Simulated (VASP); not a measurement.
# Li2Pt: structure and properties in VASP

Aim: relax Li2Pt, then compute properties on the relaxed cell. The steps: full relaxation (LDA), second relaxation, density, ELF and potential (LDA), band structure (LDA), total and projected DOS (LDA), vibrations at Γ (LDA), volume scan with LDA and fit for LDA. The start is a cell from a database of measured crystal structures.

Method: LDA; plane waves and PAW (Li_sv, Pt), in VASP 6.6.1.

### Step 1. Set-up

Before any relaxation, the start is as follows. The structure is hexagonal, space group P6/mmm (No. 191). The conventional cell has a = 4.186 Å, b = 4.186 Å, c = 2.661 Å, α = 90.00°, β = 90.00°, γ = 120.00°. Li has 5 Li at 2.42 to 2.66 Å and 6 Pt at 2.76 Å nearest. Nearest to Pt lie 2 Pt at 2.66 Å and 12 Li at 2.76 Å. Farther neighbours are not listed.

### Step 2. Full relaxation (LDA)

Properties are meant for the cell that this level of theory prefers, so cell and atoms are relaxed first (ISIF = 3) until forces and stress are small; EDIFFG sets the threshold. LDA, the lowest rung, knows the local density alone.

File INCAR:

```
SYSTEM = Li2Pt
PREC = Accurate
ENCUT = 650
EDIFF = 1E-06
NELM = 100
ISMEAR = 1
SIGMA = 0.2
LREAL = .FALSE.
ALGO = Normal
GGA = CA
NBANDS = 14
LASPH = .TRUE.
LORBIT = 11
LWAVE = .FALSE.
LCHARG = .FALSE.
KPAR = 2
IBRION = 2
NSW = 60
ISIF = 3
EDIFFG = -0.01
```

File POSCAR:

```
Li2Pt
1.0
    4.1860000000      0.0000000000      0.0000000000
   -2.0930000000      3.6251823402      0.0000000000
    0.0000000000      0.0000000000      2.6610000000
Li Pt
2 1
Direct
    0.3333333333      0.6666666667      0.5000000000
    0.6666666667      0.3333333333      0.5000000000
    0.0000000000      0.0000000000      0.0000000000
```

File KPOINTS:

```
Automatic mesh
0
Gamma
6 6 8
0 0 0
```

PAW data sets: Li_sv and Pt (LDA family, release 64).

On the command line:

```sh
> mpirun -np 2 vasp_std
```

The log of the run:

```text
[banner, memory and clock lines left out]
running    2 mpi-ranks, on    1 nodes
 distrk:  each k-point on    1 cores,    2 groups
 distr:  one band on    1 cores,    1 groups

 POSCAR found type information on POSCAR LiPt
 POSCAR found :  2 types and       3 ions
 LDA part: xc-table for (Slater(with rela. corr.)+CA(PZ))
 , standard interpolation
 POSCAR, INCAR and KPOINTS ok, starting setup
 FFT: planning ... GRIDC
 FFT: planning ... GRID_SOFT
 FFT: planning ... GRID
 WAVECAR not read
 entering main loop
       N       E                     dE             d eps       ncg     rms          rms(c)
DAV:   1     0.820187912445E+02    0.82019E+02   -0.82707E+03   988   0.138E+03
DAV:   2    -0.589356529645E+01   -0.87912E+02   -0.80152E+02  1102   0.275E+02
DAV:   3    -0.137890263688E+02   -0.78955E+01   -0.77436E+01  1860   0.544E+01
DAV:   4    -0.139219993423E+02   -0.13297E+00   -0.13283E+00  1102   0.986E+00
DAV:   5    -0.139250068756E+02   -0.30075E-02   -0.30073E-02  1438   0.110E+00    0.764E+00
DAV:   6    -0.134633132002E+02    0.46169E+00   -0.33969E+00  1082   0.154E+01    0.296E+00
DAV:   7    -0.132063561702E+02    0.25696E+00   -0.41073E-01  1058   0.596E+00    0.100E+00
DAV:   8    -0.131836387080E+02    0.22717E-01   -0.39350E-02  1246   0.140E+00    0.531E-01
DAV:   9    -0.131793103093E+02    0.43284E-02   -0.15449E-02  1308   0.101E+00    0.121E-01
DAV:  10    -0.131793521449E+02   -0.41836E-04   -0.23457E-04  1234   0.129E-01    0.232E-02
DAV:  11    -0.131793479342E+02    0.42107E-05   -0.18494E-05  1364   0.354E-02    0.405E-03
DAV:  12    -0.131793478515E+02    0.82741E-07   -0.51464E-07   872   0.615E-03
   1 F= -.13179348E+02 E0= -.13178314E+02  d E =-.131793E+02
 curvature:   0.00 expect dE= 0.000E+00 dE for cont linesearch  0.000E+00
 trial: gam= 0.00000 g(F)=  0.134E-47 g(S)=  0.623E-01 ort = 0.000E+00 (trialstep = 0.100E+01)
 search vector abs. value=  0.623E-01
 bond charge predicted
       N       E                     dE             d eps       ncg     rms          rms(c)
DAV:   1    -0.138460378983E+02   -0.66669E+00   -0.60560E+00   992   0.232E+01    0.561E+00
DAV:   2    -0.134320826163E+02    0.41396E+00   -0.28189E+00  1088   0.158E+01    0.315E+00
DAV:   3    -0.132259891332E+02    0.20609E+00   -0.31139E-01  1088   0.544E+00    0.962E-01
DAV:   4    -0.132162714295E+02    0.97177E-02   -0.35299E-02  1286   0.137E+00    0.338E-01
DAV:   5    -0.132157929110E+02    0.47852E-03   -0.95756E-03  1518   0.702E-01    0.748E-02
DAV:   6    -0.132158719758E+02   -0.79065E-04   -0.31304E-04  1194   0.135E-01    0.349E-02
DAV:   7    -0.132159127131E+02   -0.40737E-04   -0.24045E-05  1410   0.335E-02    0.945E-03
DAV:   8    -0.132159131487E+02   -0.43564E-06   -0.26660E-06  1368   0.121E-02
   2 F= -.13215913E+02 E0= -.13214673E+02  d E =-.365653E-01
[...]
3 F= -.13216630E+02 E0= -.13215364E+02  d E =-.372821E-01
[...]
4 F= -.13223330E+02 E0= -.13221574E+02  d E =-.669984E-02
 trial-energy change:   -0.006700  1 .order   -0.006781   -0.010583   -0.002979
 step:   1.4743(harm=  1.4335)  dis= 0.00000  next Energy=   -13.223966 (dE=-0.734E-02)
 bond charge predicted
       N       E                     dE             d eps       ncg     rms          rms(c)
DAV:   1    -0.132296585704E+02   -0.63286E-02   -0.20674E-01  1028   0.406E+00    0.433E-01
DAV:   2    -0.132249553787E+02    0.47032E-02   -0.12667E-02  1116   0.113E+00    0.229E-01
DAV:   3    -0.132241841496E+02    0.77123E-03   -0.11622E-03  1152   0.326E-01    0.112E-01
DAV:   4    -0.132239120352E+02    0.27211E-03   -0.61836E-04  1076   0.172E-01    0.200E-02
DAV:   5    -0.132239142566E+02   -0.22214E-05   -0.32067E-05  1226   0.439E-02    0.818E-03
DAV:   6    -0.132239141041E+02    0.15251E-06   -0.14872E-06   914   0.113E-02
   5 F= -.13223914E+02 E0= -.13222132E+02  d E =-.728416E-02
 curvature:  -0.82 expect dE=-0.418E-05 dE for cont linesearch -0.235E-05
 trial: gam= 0.00000 g(F)=  0.418E-48 g(S)=  0.508E-05 ort =-0.184E-03 (trialstep = 0.112E+01)
 search vector abs. value=  0.508E-05
 reached required accuracy - stopping structural energy minimisation
```

It took 17 s on 2 MPI ranks of Intel Xeon 6975P-C (Granite Rapids), shared host; peak memory 0.33 GiB; 34 s of CPU time.

Lines that name or quote the potential files are left out of all logs, and their timing lines are given in words.

OUTCAR, selected parts (step 2):

```text
ion  position               nearest neighbor table
   1  0.333  0.667  0.500-   2 2.42   2 2.42   2 2.42   3 2.76   3 2.76   3 2.76   3 2.76   3 2.76
                             3 2.76
   2  0.667  0.333  0.500-   1 2.42   1 2.42   1 2.42   3 2.76   3 2.76   3 2.76   3 2.76   3 2.76
                             3 2.76
   3  0.000  0.000  0.000-   1 2.76   2 2.76   1 2.76   2 2.76   1 2.76   1 2.76   2 2.76   2 2.76
                             2 2.76   2 2.76   1 2.76   1 2.76

  LATTYP: Found a hexagonal cell.
 ALAT       =     4.1860000000
 C/A-ratio  =     0.6356903966

 Subroutine GETGRP returns: Found 24 space group operations
 (whereof 24 operations were pure point group operations)

The static configuration has the point symmetry D_6h.

 Found     35 irreducible k-points:

   k-points           NKPTS =     35   k-points in BZ     NKDIM =     35   number of bands    NBANDS=     14

   dimension x,y,z NGX =    36 NGY =   36 NGZ =   24
   dimension x,y,z NGXF=    72 NGYF=   72 NGZF=   48

   ENCUT  =  650.0 eV  47.77 Ry    6.91 a.u.   8.70  8.70  5.53*2*pi/ulx,y,z

   NELECT =      16.0000    total number of electrons

 k-points in reciprocal lattice and weights: Automatic mesh
   0.00000000  0.00000000  0.00000000       0.003
   0.16666667  0.00000000  0.00000000       0.021
   0.33333333  0.00000000  0.00000000       0.021
   0.50000000  0.00000000  0.00000000       0.010
   0.16666667  0.16666667  0.00000000       0.021
   0.33333333  0.16666667  0.00000000       0.042
   0.33333333  0.33333333  0.00000000       0.007
   0.00000000  0.00000000  0.12500000       0.007
   0.16666667  0.00000000  0.12500000       0.042
[...]
0.33333333  0.16666667  0.50000000       0.042
   0.33333333  0.33333333  0.50000000       0.007

 average (electrostatic) potential at core
       1 -61.6699       2 -61.6699       3 -67.7287

 E-fermi :   5.5919

 k-point     1 :       0.0000    0.0000    0.0000
  band No.  band energies     occupation
    ...
      4       1.1816      2.00000
      5       2.1936      2.00000
      6       2.1936      2.00000
      7       5.0173      2.00037
      8       5.0173      2.00037
      9       9.9279      0.00000
     10       9.9279      0.00000
     11      12.6026      0.00000
     12      12.6026      0.00000
     13      15.3933      0.00000
    ...

 k-point     2 :       0.1667    0.0000    0.0000
  band No.  band energies     occupation
    ...
      4       1.2927      2.00000
      5       2.2048      2.00000
      6       2.4081      2.00000
      7       4.9709      2.00010
      8       5.0086      2.00030
      9       8.1194     -0.00000
     10       8.6943     -0.00000
     11      13.6092      0.00000
     12      14.1436      0.00000
     13      15.9899      0.00000
    ...

 k-point     3 :       0.3333    0.0000    0.0000
  band No.  band energies     occupation
    ...
      5       2.4654      2.00000
      6       2.9605      2.00000
      7       4.8814      2.00001
      8       4.9912      2.00018
      9       5.6491      0.53765
     10       7.0798     -0.00000
     11      14.0953      0.00000
     12      16.7308      0.00000
     13      17.4024      0.00000
     14      18.9007      0.00000

  Total        0.0019413      0.0019413     -0.0175626      0.0000000      0.0000000      0.0000000
  in kB        0.0828289      0.0828289     -0.7493225      0.0000000      0.0000000      0.0000000
  external PRESSURE =      -0.1945549 kB  Pullay stress =       0.0000000 kB

  energy-cutoff  :      650.00
  volume of cell :       37.55
      direct lattice vectors                 reciprocal lattice vectors
     4.045732516  0.000000000  0.000000000     0.247174027  0.142705991 -0.000000000
    -2.022866258  3.503707136 -0.000000000     0.000000000  0.285411983 -0.000000000
    -0.000000000  0.000000000  2.649147235     0.000000000  0.000000000  0.377479963

 POSITION                                       TOTAL-FORCE (eV/Angst)
 -----------------------------------------------------------------------------------
     -0.00000      2.33580      1.32457        -0.000000      0.000000      0.000000
      2.02287      1.16790      1.32457         0.000000     -0.000000      0.000000
      0.00000      0.00000     -0.00000         0.000000      0.000000      0.000000
 -----------------------------------------------------------------------------------
    total drift:                                0.000000      0.000000     -0.000000

  FREE ENERGIE OF THE ION-ELECTRON SYSTEM (eV)
  ---------------------------------------------------
  free  energy   TOTEN  =       -13.2239141041 eV

  energy  without entropy=      -13.2185678495  energy(sigma->0) =      -13.22213202

 reached required accuracy - stopping structural energy minimisation

 total charge
# of ion       s       p       d       tot
------------------------------------------
    1        2.041   0.094   0.000   2.136
    2        2.041   0.094   0.000   2.136
    3        0.802   0.391   8.186   9.378
--------------------------------------------------
tot          4.885   0.580   8.186  13.650

[... 3 further parts left out ...]
```

The k-mesh is coarse for a metal. The run keeps the 24 symmetry operations of its start, so it cannot find a distortion of lower symmetry.

Relaxation path:

```tsv
step	energy less that of the first step (eV)	largest force (eV/Å)	pressure (GPa)	volume (Å³)
1	0.0000	0.0000	-4.47	40.38
2	-0.0366	0.0000	-0.48	38.22
3	-0.0373	0.0000	0.21	37.91
4	-0.0440	0.0000	0.03	37.66
5	-0.0446	0.0000	-0.02	37.55
```

```tsv
conventional cell, symmetrised	before	after	change
a (Å)	4.186	4.046	-3.4 %
b (Å)	4.186	4.046	-3.4 %
c (Å)	2.661	2.649	-0.4 %
volume (Å³/atom)	13.46	12.52	-7.0 %
```

The relaxed structure:

```xyz
3
Lattice="4.0457 0.0000 0.0000 -2.0229 3.5037 0.0000 0.0000 0.0000 2.6491" Properties=species:S:1:pos:R:3 pbc="T T T"
Li    0.0000    2.3358    1.3246
Li    2.0229    1.1679    1.3246
Pt    0.0000    0.0000    0.0000
```

Numbers from this step:

```yaml
electrons: 16
bands: 14
irreducible_k_points: 35
symmetry_operations: 24
free_energy_toten: -13.22 eV
energy_at_zero_smearing: -13.22 eV
fermi_energy: 5.592 eV
pressure: -0.01946 GPa
metallic: yes
scf_cycles_over_all_ionic_steps: 39
```

It ends with forces that vanish by symmetry and a pressure of -0.02 GPa. The volume lies -7.0 % from that of the database's start, which holds the thermal and zero-point expansion of its experiment. LDA is known to overbind.

### Step 3. Second relaxation

The basis stayed that of the start cell while the cell moved. A rerun from the cell reached resets it; the error of the finite cutoff stays.

INCAR is that of step 2.

File POSCAR:

```
Li2Pt
1.0
    4.0457325160      0.0000000000      0.0000000000
   -2.0228662580      3.5037071357      0.0000000000
    0.0000000000      0.0000000000      2.6491472347
Li Pt
2 1
Direct
    0.3333333333      0.6666666667      0.5000000000
    0.6666666667      0.3333333333      0.5000000000
    0.0000000000      0.0000000000      0.0000000000
```

KPOINTS is that of step 2.

On the command line:

```sh
> mpirun -np 2 vasp_std
```

The log of the run:

```text
[... set-up lines as in an earlier step ...]
 entering main loop
       N       E                     dE             d eps       ncg     rms          rms(c)
DAV:   1     0.810235581630E+02    0.81024E+02   -0.83371E+03   988   0.137E+03
DAV:   2    -0.617187175213E+01   -0.87195E+02   -0.79306E+02  1162   0.276E+02
DAV:   3    -0.138800433536E+02   -0.77082E+01   -0.75523E+01  1830   0.544E+01
DAV:   4    -0.140081440093E+02   -0.12810E+00   -0.12785E+00  1134   0.968E+00
DAV:   5    -0.140110991321E+02   -0.29551E-02   -0.29551E-02  1396   0.994E-01    0.799E+00
DAV:   6    -0.134313084615E+02    0.57979E+00   -0.28986E+00  1052   0.150E+01    0.245E+00
DAV:   7    -0.132434933780E+02    0.18782E+00   -0.32024E-01  1034   0.537E+00    0.103E+00
DAV:   8    -0.132224869714E+02    0.21006E-01   -0.29387E-02  1280   0.118E+00    0.454E-01
DAV:   9    -0.132195423834E+02    0.29446E-02   -0.11382E-02  1274   0.895E-01    0.109E-01
DAV:  10    -0.132195775138E+02   -0.35130E-04   -0.19872E-04  1252   0.124E-01    0.220E-02
DAV:  11    -0.132195734378E+02    0.40760E-05   -0.21528E-05  1306   0.444E-02    0.293E-03
DAV:  12    -0.132195733398E+02    0.98044E-07   -0.45241E-07   756   0.701E-03
   1 F= -.13219573E+02 E0= -.13217792E+02  d E =-.132196E+02
 curvature:   0.00 expect dE= 0.000E+00 dE for cont linesearch  0.000E+00
 trial: gam= 0.00000 g(F)=  0.121E-48 g(S)=  0.316E-05 ort = 0.000E+00 (trialstep = 0.100E+01)
 search vector abs. value=  0.316E-05
 reached required accuracy - stopping structural energy minimisation
```

The job ended after 5.6 s (2 MPI ranks; peak memory 0.31 GiB).

OUTCAR, selected parts (step 3):

```text
  LATTYP: Found a hexagonal cell.
 ALAT       =     4.0457325160
 C/A-ratio  =     0.6548003913

The static configuration has the point symmetry D_6h.

 Found     35 irreducible k-points:

   ENCUT  =  650.0 eV  47.77 Ry    6.91 a.u.   8.41  8.41  5.51*2*pi/ulx,y,z

   NELECT =      16.0000    total number of electrons

 E-fermi :   5.5930

 k-point     1 :       0.0000    0.0000    0.0000
  band No.  band energies     occupation
    ...
      4       1.1826      2.00000
      5       2.1940      2.00000
      6       2.1940      2.00000
      7       5.0179      2.00037
      8       5.0179      2.00037
      9       9.9280      0.00000
     10       9.9280      0.00000
     11      12.6026      0.00000
     12      12.6026      0.00000
     13      15.3966      0.00000
    ...

 k-point     2 :       0.1667    0.0000    0.0000
  band No.  band energies     occupation
    ...
      4       1.2937      2.00000
      5       2.2053      2.00000
      6       2.4085      2.00000
      7       4.9715      2.00010
      8       5.0092      2.00029
      9       8.1201     -0.00000
     10       8.6944     -0.00000
     11      13.6103      0.00000
     12      14.1436      0.00000
     13      15.9925      0.00000
    ...

  Total        0.0045737      0.0045737     -0.0124335      0.0000000      0.0000000      0.0000000
  in kB        0.1951393      0.1951393     -0.5304867      0.0000000      0.0000000      0.0000000
  external PRESSURE =      -0.0467360 kB  Pullay stress =       0.0000000 kB

  energy-cutoff  :      650.00
  volume of cell :       37.55
      direct lattice vectors                 reciprocal lattice vectors
     4.045732516  0.000000000  0.000000000     0.247174027  0.142705991  0.000000000
    -2.022866258  3.503707136  0.000000000     0.000000000  0.285411983  0.000000000
     0.000000000  0.000000000  2.649147235     0.000000000  0.000000000  0.377479963

 POSITION                                       TOTAL-FORCE (eV/Angst)
 -----------------------------------------------------------------------------------
     -0.00000      2.33580      1.32457        -0.000000     -0.000000     -0.000000
      2.02287      1.16790      1.32457         0.000000      0.000000      0.000000
      0.00000      0.00000      0.00000        -0.000000      0.000000     -0.000000
 -----------------------------------------------------------------------------------
    total drift:                                0.000000      0.000000     -0.000000

  FREE ENERGIE OF THE ION-ELECTRON SYSTEM (eV)
  ---------------------------------------------------
  free  energy   TOTEN  =       -13.2195733398 eV

  energy  without entropy=      -13.2142302921  energy(sigma->0) =      -13.21779232

 total charge
# of ion       s       p       d       tot
------------------------------------------
    1        2.041   0.094   0.000   2.136
    2        2.041   0.094   0.000   2.136
    3        0.802   0.391   8.186   9.378
--------------------------------------------------
tot          4.884   0.580   8.186  13.650

[... 4 parts as in an earlier step ...]

[... 7 further parts left out ...]
```

Little changed from the start: no atom moved by 0.005 Å and no cell edge by 0.1 %.

This step gave:

* Fermi energy: 5.593 eV
* pressure: -0.004674 GPa
* SCF cycles over all ionic steps: 12

It ends with forces that vanish by symmetry and a pressure of 0.00 GPa. The volume moved by under 0.01 %: the run met its threshold at the first step.

[end of part 1 of 5]

[Lines on the potential files, build, host, timing and source positions are cut from VASP's logs without a mark.]

[Logs are printed without paths, hosts, clocks, repeated set-up lines and the standing remarks that a program may print on its own settings, such as how far it seeks lower states.]

[Hosts, paths, dates, database ids (printed as entryN), source tags and the programs' standing remarks are cut or masked in the printed files.]

[A measured line is paired with the nearest computed mode of its activity, which favours agreement.]

[In band tables of VASP the shares of atoms and orbitals are scaled to a sum of 1 inside the atoms' spheres.]
